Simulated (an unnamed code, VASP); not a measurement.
# Cross-check of Mg (0001) between VASP and the unnamed code, part 2 of 2

Wanted: the spread between two codes on one cell, functional and k mesh. The cell is taken from a series of runs on this material, whose earlier steps may have relaxed, scaled, displaced or heated it; both programs get it as it stands.

VASP 6.6.1 and the unnamed code.

So far: The structure; the unnamed code: single point, HSE06.

### 3. VASP: single point, HSE06

Level of this step: HSE06; plane waves and PAW (Mg) (VASP).

The same cell, functional, mesh and smearing now go to VASP, with its own data sets.

Lines of VASP's logs that name or quote its potential files are left out.

The run reads the wave functions of an earlier VASP run, which isn't shown here.

Input file INCAR:

```
SYSTEM = Mg
PREC = Accurate
ENCUT = 400
EDIFF = 1E-06
NELM = 100
ISMEAR = -1
SIGMA = 0.1
LREAL = .FALSE.
ALGO = Normal
LHFCALC = .TRUE.
AEXX = 0.25
GGA = PE
HFSCREEN = 0.208
LASPH = .TRUE.
NBANDS = 11
PRECFOCK = Fast
LORBIT = 11
LWAVE = .FALSE.
LCHARG = .FALSE.
ISIF = 2
LDIPOL = .TRUE.
IDIPOL = 3
DIPOL = 0.5 0.5 0.5
LVHAR = .TRUE.
```

Input file POSCAR:

```
Mg
1.0
    3.2100000000      0.0000000000      0.0000000000
   -1.6050000000      2.7799415461      0.0000000000
    0.0000000000      0.0000000000     23.4260800000
Mg
5
Direct
    0.0000000000      0.0000000000      0.2774685308
    0.6666666667      0.3333333333      0.3887342654
    0.0000000000      0.0000000000      0.5000000000
    0.6666666667      0.3333333333      0.6112657346
    0.0000000000      0.0000000000      0.7225314692
```

Input file KPOINTS:

```
Automatic mesh
0
Gamma
6 6 1
0 0 0
```

Potentials, in the order of the species: Mg (PBE family, release 64).

On the command line:

```bash
export OMP_NUM_THREADS=3
mpirun -np 1 vasp_std
```

Numbers of over 12 decimals in the logs are rounded to 6 here.

What it wrote:

```text
[banner, memory and clock lines left out]
running    1 mpi-ranks, on    1 nodes
 distrk:  each k-point on    1 cores,    1 groups
 distr:  one band on    1 cores,    1 groups
 Offloading initialized ...    1 GPUs detected
 POSCAR found type information on POSCAR Mg
 POSCAR found :  1 types and       5 ions
 LDA part: xc-table for (Slater+PW92), standard interpolation
 found WAVECAR, reading the header
 POSCAR, INCAR and KPOINTS ok, starting setup
 FFT: planning ... GRIDC
 FFT: planning ... GRID_SOFT
 FFT: planning ... GRID
 reading WAVECAR
 the WAVECAR file was read successfully
 initial charge from wavefunction
 entering main loop
       N       E                     dE             d eps       ncg     rms          rms(c)
DAV:   1    -0.692756191165E+01   -0.69276E+01   -0.38758E-01   163   0.353E+00    0.210E-01
DAV:   2    -0.692976553386E+01   -0.22036E-02   -0.84497E-03   182   0.659E-01    0.133E-01
DAV:   3    -0.692968380081E+01    0.81733E-04   -0.39309E-04   198   0.116E-01    0.826E-02
DAV:   4    -0.692960291535E+01    0.80885E-04   -0.44833E-05   166   0.396E-02    0.505E-02
DAV:   5    -0.692956144031E+01    0.41475E-04   -0.18076E-05   183   0.199E-02    0.308E-02
DAV:   6    -0.692954117597E+01    0.20264E-04   -0.71640E-06   183   0.134E-02    0.188E-02
DAV:   7    -0.692953155584E+01    0.96201E-05   -0.24096E-06   183   0.759E-03    0.116E-02
DAV:   8    -0.692952441559E+01    0.71402E-05   -0.10255E-06   150   0.486E-03    0.725E-03
DAV:   9    -0.692952209129E+01    0.23243E-05   -0.49616E-07   145   0.339E-03    0.466E-03
DAV:  10    -0.692952107267E+01    0.10186E-05   -0.25998E-07    98   0.239E-03    0.311E-03
DAV:  11    -0.692952088162E+01    0.19105E-06   -0.18236E-07   116   0.200E-03
   1 F= -.69295209E+01 E0= -.68919324E+01  d E =-.751770E-01
```

Hardware: 1 × NVIDIA H100 80GB HBM3 (shared with other runs) with 1 MPI rank × 3 threads of AMD EPYC 7R13 (Zen 3), shared host.

Parts of OUTCAR (step 3):

```text
ion  position               nearest neighbor table
   1  0.000  0.000  0.277-   2 3.20   2 3.20   2 3.20
   2  0.667  0.333  0.389-   1 3.20   3 3.20   1 3.20   3 3.20   1 3.20   3 3.20
   3  0.000  0.000  0.500-   2 3.20   4 3.20   2 3.20   4 3.20   2 3.20   4 3.20
   4  0.667  0.333  0.611-   5 3.20   3 3.20   5 3.20   3 3.20   5 3.20   3 3.20
   5  0.000  0.000  0.723-   4 3.20   4 3.20   4 3.20

  LATTYP: Found a hexagonal cell.
 ALAT       =     3.2100000000
 C/A-ratio  =     7.2978442368

 Subroutine GETGRP returns: Found 12 space group operations
 (whereof 12 operations were pure point group operations)

The static configuration has the point symmetry D_3h.

 Found      7 irreducible k-points:

   k-points           NKPTS =      7   k-points in BZ     NKDIM =     36   number of bands    NBANDS=     11

   dimension x,y,z NGX =    24 NGY =   24 NGZ =  160
   dimension x,y,z NGXF=    48 NGYF=   48 NGZF=  320

   ENCUT  =  400.0 eV  29.40 Ry    5.42 a.u.   5.23  5.23 38.20*2*pi/ulx,y,z

   NELECT =      10.0000    total number of electrons

 k-points in reciprocal lattice and weights: Automatic mesh
   0.00000000  0.00000000  0.00000000       0.028
   0.16666667  0.00000000  0.00000000       0.167
   0.33333333  0.00000000  0.00000000       0.167
   0.50000000  0.00000000  0.00000000       0.083
   0.16666667  0.16666667  0.00000000       0.167
   0.33333333  0.16666667  0.00000000       0.333
   0.33333333  0.33333333  0.00000000       0.056

  exchange ACFDT corr.  =         0.00000000  see jH, gK, PRB 81, 115126

 dipolmoment           0.000000      0.000000     -0.000000 electrons x Angstroem

 average (electrostatic) potential at core
       1 -37.9485       2 -37.7741       3 -37.6535       4 -37.7741       5 -37.9485

 E-fermi :  -0.2141

 k-point     1 :       0.0000    0.0000    0.0000
  band No.  band energies     occupation
    ...
      2      -7.3393      2.00000
      3      -6.3059      2.00000
      4      -4.8956      2.00000
      5      -3.1351      2.00000
      6      -1.4632      1.99999
      7       0.7704      0.00011
      8       2.4455      0.00000
      9       3.2736      0.00000
     10       4.6412      0.00000
     11       4.8594      0.00000

 k-point     2 :       0.1667    0.0000    0.0000
  band No.  band energies     occupation
    ...
      2      -6.7161      2.00000
      3      -5.6840      2.00000
      4      -4.2750      2.00000
      5      -2.5155      2.00000
      6      -0.8672      1.99709
      7       1.3197      0.00000
      8       2.9775      0.00000
      9       3.8078      0.00000
     10       5.1453      0.00000
     11       5.3668      0.00000

 k-point     3 :       0.3333    0.0000    0.0000
  band No.  band energies     occupation
      1      -5.4255      2.00000
      2      -4.8543      2.00000
      3      -3.8330      2.00000
      4      -2.4464      2.00000
      5      -0.7475      1.99040
      6       0.8637      0.00004
      7       1.7294      0.00000
      8       2.2764      0.00000
      9       3.1142      0.00000
     10       3.2411      0.00000
    ...

  Total       -1.5878717     -1.5878717      0.6292002     -0.0000000      0.0000000      0.0000000
  in kB      -12.1698624    -12.1698624      4.8223540     -0.0000000      0.0000000      0.0000000
  external PRESSURE =      -6.5057903 kB  Pullay stress =       0.0000000 kB

  energy-cutoff  :      400.00
  volume of cell :      209.05
      direct lattice vectors                 reciprocal lattice vectors
     3.210000000  0.000000000  0.000000000     0.311526480  0.179859897 -0.000000000
    -1.605000000  2.779941546  0.000000000     0.000000000  0.359719794  0.000000000
     0.000000000  0.000000000 23.426080000     0.000000000 -0.000000000  0.042687466

 POSITION                                       TOTAL-FORCE (eV/Angst)
 -----------------------------------------------------------------------------------
      0.00000      0.00000      6.50000         0.000000     -0.000000     -0.139431
      1.60500      0.92665      9.10652         0.000000      0.000000      0.155695
      0.00000      0.00000     11.71304        -0.000000     -0.000000      0.000000
      1.60500      0.92665     14.31956         0.000000      0.000000     -0.155695
      0.00000      0.00000     16.92608         0.000000     -0.000000      0.139431
 -----------------------------------------------------------------------------------
    total drift:                               -0.000004      0.000002      0.000000

  FREE ENERGIE OF THE ION-ELECTRON SYSTEM (eV)
  ---------------------------------------------------
  free  energy   TOTEN  =        -6.9295208816 eV

  energy  without entropy=       -6.8543438449  energy(sigma->0) =       -6.89193236

 vacuum level on the upper side and lower side of the slab         3.579         3.579

 total charge
# of ion       s       p       d       tot
------------------------------------------
    1        0.222   0.109   0.007   0.338
    2        0.209   0.126   0.011   0.346
    3        0.214   0.126   0.011   0.351
    4        0.209   0.126   0.011   0.346
    5        0.222   0.109   0.007   0.338
--------------------------------------------------
tot          1.075   0.596   0.047   1.719

[... 3 further parts left out ...]
```

### 4. Differences

Known differences besides the potentials themselves: exact exchange at q = 0 is treated differently, which shows on coarse meshes; VASP keeps PBE cores, the unnamed code makes them for the functional; the data sets hold 50 valence electrons in the unnamed code (on its default PAW (the set named soft_2) files) and 10 in VASP; the cutoff is 420 eV in the unnamed code and 400 eV in VASP; VASP takes a coarser grid for exact exchange (PRECFOCK = Fast). Total energies have different zeros and are not compared.

The two programs side by side:

```tsv
quantity	unnamed code	VASP	difference
work function, lower of the two faces (eV)	3.82	3.79	+0.02
work function, higher of the two faces (eV)	3.82	3.79	+0.02
```

Where the cell holds vacuum, a pressure given here is an average over it and none of the material.

### 5. Results

```yaml
difference_in_work_function_higher_of_the_two_faces_single_point_hse06: 0.025 eV
```

The difference in work function, higher of the two faces is 0.025 eV (single point, HSE06). The data sets hold unlike numbers of valence electrons (50 in the unnamed code and 10 in VASP), so part of the differences may come from the potentials. Such differences can come from data sets, numerical settings and the points named under the comparisons, not from the functional's error against experiment.

[Lines on the potential files, build, host, timing and source positions are cut from VASP's logs without a mark.]

[Logs are printed without paths, hosts, clocks, repeated set-up lines and the standing remarks that a program may print on its own settings, such as how far it seeks lower states.]

[Hosts, paths, dates, database ids (printed as entryN), source tags and the programs' standing remarks are cut or masked in the printed files.]

[VASP runs that did not converge can be left out without a line of their own.]
